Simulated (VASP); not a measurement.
Data:

```
CELL_PARAMETERS angstrom
      0.00000     2.95649     2.95649
      2.95649     0.00000     2.95649
      2.95649     2.95649     0.00000
ATOMIC_POSITIONS crystal
  Fe 0.75000 0.75000 0.75000
  Fe 0.25000 0.25000 0.25000
  Fe 0.00000 0.00000 0.00000
  Rh 0.50000 0.50000 0.50000
```

Level of theory: PBEsol GGA, VASP's PBE PAW potentials (set 64) (plane waves; VASP). Settings: 300 eV cut-off, 8×8×8 Γ-centred mesh, Gaussian smearing of 0.27 eV, potentials Fe Rh_pv.

At this cut-off the stress carries a Pulay error, which pulls relaxed volumes low. The run has a spin-polarised start.

Question: Predict the cell moment, energy per atom (σ→0), pressure, band gap (on the k-mesh) with the smallest direct gap where there is one.

Answer: 
```
Quantity                                                    Result
------------------------  ----------------------------------------
band gap (on the k-mesh)  none (metal, semimetal or under 0.01 eV)
cell moment                                                9.20 μB
energy per atom (σ→0)                               -8.678 eV/atom
pressure                                                -11.73 GPa
```

Question: Give the moment on each site (PAW-sphere projection).

Answer: 
```
site  moment (μB)
----  -----------
Fe1          2.85
Fe2          2.85
Fe3          2.60
Rh4          0.88
```

The structure comes from a computed database's Fe3Rh entry; how it stands against other phases isn't given here. The cell was not relaxed at this level.
